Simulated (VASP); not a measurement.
BaTiO$_{3}$ (cubic perovskite) is relaxed at rising pressure, each step from the one before. Symmetry mostly holds the structure type, and other phases were not tried. The k-mesh is the same at every pressure.

BaTiO3 is taken in the cubic space group Pm-3m (No. 221), the cubic perovskite structure, Pearson symbol cP5. Conventional cell: a = b = c = 3.984 Å, α = β = γ = 90.00°. Ba on 1a sees 12 O at 2.817 Å (cuboctahedral). Ti on 1b is surrounded by 6 O at 1.992 Å (octahedral). O on 3c sees 2 Ti at 1.992 Å and 4 Ba at 2.817 Å (octahedral). (Neighbours: up to the widest gap in distance over summed covalent radii, below 1.35, at either atom; cation-cation and far metal-metal contacts left out.)

Calculation: PBEsol GGA, VASP's PBE PAW potentials (set 64) (plane waves; VASP). Numerical set-up: 620 eV cut-off, 6×6×6 Γ-centred mesh, Gaussian smearing of 0.050 eV, potentials Ba_sv Ti_sv O.

Unless said otherwise, spin-orbit coupling is left out, though it shifts the bands of the heavy elements here.

```tsv
P (GPa)	V (Å³/atom)	H − H(0) (eV/atom)	space group	gap on the mesh (eV)	k-mesh
0	12.64	0.000	Pm-3m	1.73	6×6×6
5	12.31	0.390	Pm-3m	1.78	6×6×6
10	12.02	0.770	Pm-3m	1.82	6×6×6
20	11.55	1.506	Pm-3m	1.89	6×6×6
30	11.15	2.214	Pm-3m	1.92	6×6×6
45	10.65	3.235	Pm-3m	1.91	6×6×6
```

Pressures at which the relaxation failed are left out.

The compound is BaTiO3 in the cubic perovskite structure, the ideal cubic form; the compound distorts at low or room temperature.
